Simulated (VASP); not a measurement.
Set up this calculation in VASP 6.6.1, as the native input.

* Task: single point
* Functional: r2SCAN
* Potentials or basis: VASP PAW PBE potentials, release 64 (B, Ce, Cd)
* Cutoff: 520 eV
* k mesh: 5 × 5 × 5
* Occupations: fermi-dirac, width 0.1 eV
* Spin: no spin polarisation
* Dipole correction: no
* Further INCAR settings: ALGO = Normal; EDIFF = 1e-06; NBANDS = 40

CeCdB2:

```
B Ce Cd
1.0
     4.10380    0.00000    0.00000
     2.05190   -7.95361    0.00000
     0.00000    0.00000   -3.67340
B Ce Cd
4 2 2
Cartesian
  2.0519 -0.5220 -2.7550
  4.1038 -7.4316 -0.9183
  2.0519 -2.2483 -2.7550
  4.1038 -5.7053 -0.9183
  2.0519 -6.5730 -2.7550
  4.1038 -1.3806 -0.9183
  4.1038 -4.0629 -2.7550
  2.0519 -3.8907 -0.9183
```

The cell was built by a generator and needn't be a form met in nature.

These files were run (other wordings do the same):

POSCAR

```
CeCdB2
1.0
    4.1037997738      0.0000001204      0.0000000000
    2.0519001202     -7.9536117756      0.0000000000
    0.0000000000      0.0000000000     -3.6733993851
B Ce Cd
4 2 2
Direct
    0.4671861507      0.0656276986      0.7500000000
    0.5328138493      0.9343723014      0.2500000000
    0.3586586157      0.2826827686      0.7500000000
    0.6413413843      0.7173172314      0.2500000000
    0.0867903718      0.8264192565      0.7500000000
    0.9132096282      0.1735807435      0.2500000000
    0.7445896316      0.5108207369      0.7500000000
    0.2554103684      0.4891792631      0.2500000000
```

INCAR.step1

```
SYSTEM = CeCdB2
PREC = Accurate
ENCUT = 520
ISMEAR = -1
SIGMA = 0.1
LREAL = .FALSE.
LASPH = .TRUE.
NELM = 100
NBANDS = 40
GGA = PE
ALGO = Normal
EDIFF = 1E-4
LWAVE = .TRUE.
LCHARG = .FALSE.
```

INCAR.step2

```
SYSTEM = CeCdB2
PREC = Accurate
ENCUT = 520
EDIFF = 1E-6
ISMEAR = -1
SIGMA = 0.1
LREAL = .FALSE.
LASPH = .TRUE.
NELM = 100
ALGO = Normal
ISIF = 2
LWAVE = .FALSE.
LCHARG = .TRUE.
METAGGA = R2SCAN
LMIXTAU = .TRUE.
LELF = .TRUE.
LVHAR = .TRUE.
NBANDS = 40
ISTART = 1
```

KPOINTS

```
Automatic mesh
0
G
  5 5 5
  0 0 0
```

Potentials or basis: VASP PAW PBE potentials, release 64 (B, Ce, Cd).

Run with:

```console
$ cat potpaw_PBE.64/B/POTCAR potpaw_PBE.64/Ce/POTCAR potpaw_PBE.64/Cd/POTCAR > POTCAR
$ cp INCAR.step1 INCAR
$ mpirun -np 1 vasp_std > vasp.out
$ cp INCAR.step2 INCAR
$ mpirun -np 1 vasp_std > vasp.out
```

Results of the run:

The pressure is 0.3 GPa and the largest force is 0.028 eV/Å. The band gap on the k mesh is none (metal or under the smearing width).

Caveat: the PAW data sets were made with another functional, which shifts forces and pressure a little; without U or exact exchange the f levels are misplaced, which can close gaps and shift moments and volumes.

Wall time 5.7 min on 1 thread of Intel(R) Xeon(R) Platinum 8488C (Sapphire Rapids) (shared host), peak memory 0.33 GiB.
